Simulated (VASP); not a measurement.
```
CELL_PARAMETERS angstrom
      0.00000     2.16453     2.16453
      2.16453     0.00000     2.16453
      2.16453     2.16453     0.00000
ATOMIC_POSITIONS crystal
  Be 0.25000 0.25000 0.25000
  Be 0.75000 0.75000 0.75000
  C  0.00000 0.00000 0.00000
```

These are PBE GGA, VASP's PBE PAW potentials (set 64) (plane waves; VASP) values and carry that method's errors. Numerical set-up: 650 eV cut-off, 8×8×8 Γ-centred mesh, Gaussian smearing of 0.050 eV, potentials Be C.

**Question.** Give the elastic stiffness tensor with the ions relaxed (GPa, in the frame of the cell).

**Answer.** 
```tsv
	xx	yy	zz	yz	xz	xy
xx	571	17.2	17.2	0.0	0.0	0.0
yy	17.2	571	17.2	0.0	0.0	0.0
zz	17.2	17.2	571	0.0	0.0	0.0
yz	0.0	0.0	0.0	204	0.0	0.0
xz	0.0	0.0	0.0	0.0	204	0.0
xy	0.0	0.0	0.0	0.0	0.0	204
```

**Question.** What does the run give for the Hill bulk modulus, Hill shear modulus, Young's modulus, Poisson's ratio?

**Answer.** 
* **Hill bulk modulus**: 202 GPa
* **Hill shear modulus**: 231 GPa
* **Young's modulus**: 501 GPa
* **Poisson's ratio**: 0.086

The compound is Be2C in the antifluorite structure. It was relaxed first.
